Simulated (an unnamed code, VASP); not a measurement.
**CoCl2 (2H CoCl2 monolayer): VASP beside the unnamed code**

Aim: how closely do two programs agree when they are given the same cell, functional and k mesh? The structure shown is the end of the unnamed-code relaxation below.

Method: plane waves, with VASP 6.6.1 beside it; PBE, in the unnamed code.

## 1. The starting structure

The cell holds 3 atoms: 1 Co and 2 Cl. Its edges and angles: a = 3.377 Å, b = 3.377 Å, c = 15.950 Å, α = 90.0°, β = 90.0°, γ = 120.0°. As first built, before any earlier steps moved the atoms or strained the cell (in the runner's words): own sheet built from covalent radii; start for a relaxation. Vacuum lies along c.

## 2. The unnamed code: relaxation, PBE

The unnamed code runs on its PAW soft_1 files.

This run makes the geometry at which the two programs are then compared.

The input, input.yaml:

```yaml
crystal:
  lattice:
    - [3.3769326168, 0.0, 0.0]
    - [-1.6884663084, 2.924509433, 0.0]
    - [0.0, 0.0, 15.95]
  atoms:
    - { symbol: Co, position: [0.0, 0.0, 0.5], spin: 3.0 }
    - { symbol: Cl, position: [0.3333333333, 0.6666666667, 0.5936965147] }
    - { symbol: Cl, position: [0.3333333333, 0.6666666667, 0.4063034853] }
magnetization:
  spin_polarized: true
kpoints:
  mp_grid: { grid: [8, 8, 1] }
scf:
  occupations: { method: fermi_dirac, width: 0.05 }
  max_iter: 100
  lower_state_search: "off"
hamiltonian:
  xc: pbe
  pseudopotentials: { kind: paw, paw: { folder: soft_1 } }
relax:
  adjacent_minimum: "off"
  f_tol: 0.01
  max_steps: 60
  cell: { fix: [c, alpha, beta] }
```

Launch:

```sh
> dft run input.yaml --threads 4 --pin off --max-ram 10240MiB --backend cpu --events-out ev --progress --plain --runs-dir out
```

Numbers of over 12 decimals in the logs are rounded to 6 here.

Output:

```text
Engine: dft, aarch64-unknown-linux-gnu
Pseudopotentials: kind: paw
Pseudopotential: Co, paw, valence charge 17, recommended cutoff 420 eV (normal), soft_1/Co.paw
Pseudopotential: Cl, paw, valence charge 7, recommended cutoff 420 eV (normal), soft_1/Cl.paw
Functional definition: PBE
  parameter kappa = 0.804
  parameter beta = 0.066725
  exchange = pbe_x(kappa = kappa, mu = beta*pi^2/3)
  correlation = pbe_c(beta = beta)
Crystal: 3 atoms, lattice volume = 157.520 Å³
Basis set: ecut = 420 eV, 3113 PW (Γ), exchange–correlation on 48×48×216 points (8 copies of the dense FFT grid, shifted against one another)
Bands: 21, of which v1, the nominal top of the filled ones, is band 16 counted from 1 (15 counted from 0)
Symmetry: 12 space group operations
Space group: P-6m2 (ITA 187), of the structure as read, at distance tolerance 5.4e-5 Å
Magnetic group: BNS 187.209 (UNI 1439), of the structure as read, at distance tolerance 5.4e-5 Å
k-points: 10 of 64 (time reversal used)
Non-local potential: Co, projectors of the file, l = 0: 3, l = 1: 2, l = 2: 3, l = 3: 1
Non-local potential: Cl, projectors of the file, l = 0: 2, l = 1: 2, l = 2: 1
PAW form: soft (Blöchl's): semilocal exchange-correlation on the pseudo side does not see the compensation charge
PAW one-centre angular grid: Co, 590 points (default); XC on 64 Gauss nodes
PAW one-centre angular grid: Cl, 110 points (default); XC on 64 Gauss nodes
Initial density: superposition of atomic densities (neutral atoms: chi_scale 0, normalization atom)
Starting moments: Σ|m| = 3 μB on 1 of 3 sites
Initial wavefunctions: pseudopotential atomic-orbital guess
Functional: x = pbe(κ = 0.804, μ = 0.219515), c = pbe(β = 0.066725)
SCF iter   1: F=—  HF=-7286.225636 eV  |F-HF|=—  |Δ(HF+E_count)|=         —  Δρ=2.99e-2 (↑1.25e-2 ↓2.99e-2)  dr2=1.13e0  dr2_m=3.00e-1  M=3.000 μB ∫|m|=3.015 μB  β_m=0.30  ethr=3.10e-3  ⟨swp⟩=11.2  Hψ=2864  notcnv=0
preconditioner: auto → LDOS  [metal: Δε(μ)=0.007 eV  Ē_g=10.336 eV  σ=0.050 eV  W_gap=0.03  n_scr=10 (ndim 8)  ℏωp=14.2 eV  f_vac=0.612  D(μ)=4.91/eV (n_scr^D=42)]
spin=Collinear: LDOS preconditioning applied to the charge; magnetization (m = ρ↑ − ρ↓) channel mixes plain (no charge-response kernel on spin).
SCF iter   2: F=—  HF=-7286.282664 eV  |F-HF|=—  |Δ(HF+E_count)|=   5.70e-2  Δρ=2.70e-2 (↑7.24e-3 ↓2.70e-2)  dr2=8.22e-1  dr2_m=2.84e-1  M=3.000 μB ∫|m|=3.021 μB  β_m=0.30  ethr=3.10e-3  ⟨swp⟩=2.0  Hψ=657  notcnv=0
Mixer restart at iter 2: flushing history
spin-set hold released at iteration 2 (the charge has settled, or the pull on large starting moments outlasts its swing): the magnetisation degrees of freedom join the quasi-Newton model from the next iteration; the mixer history was flushed
SCF iter   3: F=—  HF=-7286.346502 eV  |F-HF|=—  |Δ(HF+E_count)|=   6.38e-2  Δρ=2.20e-2 (↑4.90e-3 ↓2.20e-2)  dr2=7.03e-1  dr2_m=1.61e-1  M=3.000 μB ∫|m|=3.025 μB  β_m=0.65  ethr=2.65e-3  ⟨swp⟩=1.8  Hψ=460  notcnv=0
SCF iter   4: F=—  HF=-7286.388561 eV  |F-HF|=—  |Δ(HF+E_count)|=   4.21e-2  Δρ=8.86e-3 (↑8.86e-3 ↓5.96e-3)  dr2=3.19e-1  dr2_m=3.90e-3  M=3.000 μB ∫|m|=3.044 μB  β_m=0.70  ethr=2.27e-3  ⟨swp⟩=2.6  Hψ=584  notcnv=0
SCF iter   5: F=—  HF=-7286.372269 eV  |F-HF|=—  |Δ(HF+E_count)|=   1.63e-2  Δρ=3.71e-3 (↑3.71e-3 ↓2.05e-3)  dr2=2.71e-2  dr2_m=8.25e-3  M=3.000 μB ∫|m|=3.051 μB  β_m=0.76  ethr=1.03e-3  ⟨swp⟩=2.1  Hψ=723  notcnv=0
SCF iter   6: F=—  HF=-7286.394868 eV  |F-HF|=—  |Δ(HF+E_count)|=   2.26e-2  Δρ=2.18e-3 (↑1.94e-3 ↓2.18e-3)  dr2=1.60e-2  dr2_m=6.41e-4  M=3.000 μB ∫|m|=3.049 μB  β_m=0.72  ethr=8.73e-5  ⟨swp⟩=3.2  Hψ=825  notcnv=0
SCF iter   7: F=—  HF=-7286.394380 eV  |F-HF|=—  |Δ(HF+E_count)|=   4.88e-4  Δρ=6.92e-4 (↑2.41e-4 ↓6.92e-4)  dr2=7.76e-4  dr2_m=1.55e-4  M=3.000 μB ∫|m|=3.051 μB  β_m=0.75  ethr=5.15e-5  ⟨swp⟩=2.5  Hψ=728  notcnv=0
SCF iter   8: F=—  HF=-7286.394365 eV  |F-HF|=—  |Δ(HF+E_count)|=   1.51e-5  Δρ=2.70e-4 (↑9.05e-5 ↓2.70e-4)  dr2=2.83e-4  dr2_m=2.64e-5  M=3.000 μB ∫|m|=3.050 μB  β_m=0.64  ethr=2.50e-6  ⟨swp⟩=2.5  Hψ=885  notcnv=0
SCF iter   9: F=—  HF=-7286.394311 eV  |F-HF|=—  |Δ(HF+E_count)|=   5.39e-5  Δρ=6.75e-5 (↑2.21e-5 ↓6.75e-5)  dr2=1.69e-5  dr2_m=1.58e-6  M=3.000 μB ∫|m|=3.050 μB  β_m=0.82  ethr=9.12e-7  ⟨swp⟩=2.1  Hψ=545  notcnv=0
[...]
SCF 1 converged in 11 iterations: F = -7286.394308 eV  dr2 = 4.74e-9
  greatest PAW one-centre occupation: 1.002 electrons in one spin orbital (limit 2), on the Co atom at site 0 (counted from 0), in its partial waves of l = 1
relax step   1: F+E_penalty+E_count = -7286.39430790 eV  Δ(F+E_penalty+E_count) = +0.000e0 eV  max|allowed force component| = 7.397e-4 eV/Å  Δτ_max = 0.0000 Å  P = -0.003 GPa  Ω = 157.520 Å³  fix = [c, alpha, beta]  reactions: c -0.002 GPa  (11 SCF iters, dr2 threshold 1.00e-7 eV, accepted)
Initial density: handed on by an earlier stage of this run
Starting moments: Σ|m| = 3 μB on 1 of 3 sites; this step starts from the density that it was given
Initial wavefunctions: pseudopotential atomic-orbital guess (no wavefunctions were taken with the density)
iter 1 solved again at ethr=4.38e-6 eV; its pass at ethr=3.10e-3 eV (dr2=1.36e-3 eV) is discarded
SCF iter   1: F=—  HF=-7286.394305 eV  |F-HF|=—  |Δ(HF+E_count)|=         —  Δρ=2.93e-6 (↑1.44e-6 ↓2.93e-6)  dr2=2.09e-8  dr2_m=3.45e-9  M=3.000 μB ∫|m|=3.050 μB  β_m=0.30  ethr=4.38e-6  ⟨swp⟩=2.9  Hψ=4038  notcnv=0
eigensolver tolerance schedule: the retry pair's looser diagonalisation over-reported the residual by 65061.32 of it (diagonalisation noise at an unbounded share of the residual, at the tolerance the schedule requests for it); recorded, not acted on — ethr = c·dr2/N_el stays at c = 1.0e-1
preconditioner: auto → LDOS  [metal: Δε(μ)=0.078 eV  Ē_g=10.160 eV  σ=0.050 eV  W_gap=0.35  n_scr=10 (ndim 8)  ℏωp=14.2 eV  f_vac=0.617  D(μ)=3.85/eV (n_scr^D=10)]
spin=Collinear: LDOS preconditioning applied to the charge; magnetization (m = ρ↑ − ρ↓) channel mixes plain (no charge-response kernel on spin).
SCF iter   2: F=—  HF=-7286.394308 eV  |F-HF|=—  |Δ(HF+E_count)|=   2.94e-6  Δρ=1.49e-6 (↑1.49e-6 ↓1.44e-6)  dr2=7.75e-9  dr2_m=2.00e-10  M=3.000 μB ∫|m|=3.050 μB  β_m=0.26  ethr=6.74e-11  ⟨swp⟩=4.8  Hψ=1311  notcnv=0
SCF iter   3: F=—  HF=-7286.394308 eV  |F-HF|=—  |Δ(HF+E_count)|=  3.53e-10  Δρ=1.07e-6 (↑1.07e-6 ↓9.40e-7)  dr2=3.52e-9  dr2_m=1.34e-10  M=3.000 μB ∫|m|=3.050 μB  β_m=0.63  ethr=2.50e-11  ⟨swp⟩=1.1  Hψ=450  notcnv=0
SCF iter   4: F=—  HF=-7286.394308 eV  |F-HF|=—  |Δ(HF+E_count)|=  4.62e-10  Δρ=2.86e-7 (↑2.86e-7 ↓2.27e-7)  dr2=7.58e-10  dr2_m=3.39e-11  M=3.000 μB ∫|m|=3.050 μB  β_m=0.82  ethr=1.13e-11  ⟨swp⟩=2.4  Hψ=676  notcnv=0
SCF iter   5: F=—  HF=-7286.394308 eV  |F-HF|=—  |Δ(HF+E_count)|=   1.57e-9  Δρ=2.20e-7 (↑2.20e-7 ↓1.94e-7)  dr2=7.37e-11  dr2_m=3.77e-11  M=3.000 μB ∫|m|=3.050 μB  β_m=0.73  ethr=2.45e-12  ⟨swp⟩=2.2  Hψ=642  notcnv=0
iter 6 met the thresholds in force, and the SCF goes on: an eigenvalue changes by 0.86 meV, over its tolerance of 0.05 meV (output.eigenvalues, Limitations)
SCF iter   6: F=-7286.394308 eV  HF=-7286.394308 eV  |F-HF|=1.19e-9  |Δ(HF+E_count)|=   3.47e-9  Δρ=1.43e-7 (↑8.36e-8 ↓1.43e-7)  dr2=2.35e-11  dr2_m=1.45e-11  M=3.000 μB ∫|m|=3.050 μB  β_m=0.86  ethr=1.00e-12  ⟨swp⟩=7.0  Hψ=2082  notcnv=0
SCF iter   7: F=-7286.394308 eV  HF=-7286.394308 eV  |F-HF|=2.36e-11  |Δ(HF+E_count)|=   1.16e-9  Δρ=1.33e-7 (↑6.62e-8 ↓1.33e-7)  dr2=3.73e-11  dr2_m=4.87e-12  M=3.000 μB ∫|m|=3.050 μB  β_m=0.93  ethr=1.00e-12  ⟨swp⟩=1.0  Hψ=420  notcnv=0
SCF iter   8: F=-7286.394308 eV  HF=-7286.394308 eV  |F-HF|=1.18e-11  |Δ(HF+E_count)|=  4.09e-11  Δρ=9.74e-8 (↑5.33e-8 ↓9.74e-8)  dr2=2.04e-11  dr2_m=2.35e-12  M=3.000 μB ∫|m|=3.050 μB  ethr=1.00e-12  ⟨swp⟩=5.0  Hψ=1898  notcnv=0
SCF 2 converged in 8 iterations: F = -7286.394308 eV  dr2 = 2.04e-11
relax step   2: F+E_penalty+E_count = -7286.39430790 eV  Δ(F+E_penalty+E_count) = -2.989e-9 eV  max|allowed force component| = 7.558e-4 eV/Å  Δτ_max = 0.0000 Å  P = -0.003 GPa  Ω = 157.520 Å³  fix = [c, alpha, beta]  reactions: c -0.002 GPa  stress off target by 3.53e-3 GPa on what of the cell is left free  SCF on the basis re-selected at this cell (its energy is not comparable with the rows above)  (8 SCF iters)
basis re-selected at this cell: Δ(F+E_penalty+E_count) = -2.989e-9 eV, ΔP = -0.000 GPa vs the last step (what re-selecting the basis moved, of the pressure what is left beyond the Pulay correction that the steps carried, after the strain that the cell walked since its last selection, with what the two solves' SCF thresholds leave and, on support functions, any second-order correction that the steps lacked; it is no m [...]
SCF converged after 8 iterations
an eigenvalue changed by more than its tolerance at an iteration that met the thresholds in force, so the SCF went on 1 time: the last check found none over its tolerance
Magnetization: 3.0000 μB (17.0000 up, 14.0000 down)
Absolute magnetization: 3.0494 μB (∫|ρ↑−ρ↓|, with the PAW one-centre terms)
Spin contamination: 0.0096 ħ² per cell (⟨S²⟩ above its minimum at these occupations)
Per-site moments (μB) at R_I (Å): [(2.447355, 1.013327), (0.214913, 1.013327), (0.214913, 1.013327)]
Free energy (F): -7286.394308 eV
Harris-Foulkes:  -7286.394308 eV  (|F-HF|=1.18e-11)
Internal energy: -7286.363657 eV  (E = F + TS)
E sigma→0 (E₀):  -7286.378983 eV
Entropy (-TS):   -0.030650 eV (-10.217 meV/atom)
Fermi energy:    -1.238193 eV
--- Per-component energies (eV) ---
  E_band       = -702.943083
  E_kinetic    = 592.560574
  E_local      = -17628.002966  (includes V_loc(G=0)·N_el)
  E_nonlocal   = 503.686109
  E_hartree    = 8372.101082
  E_xc         = -303.523740
  E_vxc        = -346.794714  (∫ρ·V_xc dr)
  E_paw        = -2895.129585  (= ΣΔE_a)
  E_vpaw       = -568.594313  (= ΣTr[D̂ρ^β])
  E_aug_tail   = 0.000226  (compensation charges beyond the density's cutoff)
  E_ewald      = 4071.944643
  E_smearing   = -0.030650  (= −TS)
  E_closure    = -0.000000  (closes the sum)
  Σ components = -7286.394308   (vs F -7286.394308, Δ=0.00e0)
--- Forces (eV/Å), atoms counted from 1 ---
  atom   1  Co    -0.00000000    -0.00000000     0.00000000
  atom   2  Cl    -0.00000000    -0.00000000    -0.00075578
  atom   3  Cl    -0.00000000    -0.00000000     0.00075578
  max |Σ_I F_I| component: 1.85e-16 eV/Å
--- Stress (GPa, compression-positive) ---
       -0.003530       0.000000       0.000000
        0.000000      -0.003530       0.000000
        0.000000       0.000000      -0.002288
  P = ⅓ Tr σ = -0.0031 GPa (-0.031 kbar)
--- Relaxed structure (1 steps of the walk, 1 accepted, 1 SCFs on fresh bases) ---
  F+E_penalty+E_count = -7286.39430790 eV   max|allowed force component| = 7.558e-4 eV/Å   (the final SCF, on the basis selected at the relaxed cell)
  cell:  # Å, volume = 157.5201 Å³
    - [3.376933, 0.0, 0.0]
    - [-1.688466, 2.924509, 0.0]
    - [0.0, 0.0, 15.95]
  atoms:
    - { symbol: Co, position: [0.0, -2.8783559898885975e-17, 0.5] }
    - { symbol: Cl, position: [0.333333, 0.666667, 0.593697] }
    - { symbol: Cl, position: [0.333333, 0.666667, 0.406303] }
```

It took 3.3 s on 4 threads of Arm Neoverse V2, shared host; peak memory 0.41 GiB.

[end of part 1 of 2]

[Lines on the potential files, build, host, timing and source positions are cut from VASP's logs without a mark.]

[Logs are printed without paths, hosts, clocks, repeated set-up lines and the standing remarks that a program may print on its own settings, such as how far it seeks lower states.]

[Hosts, paths, dates, database ids (printed as entryN), source tags and the programs' standing remarks are cut or masked in the printed files.]

[VASP runs that did not converge can be left out without a line of their own.]
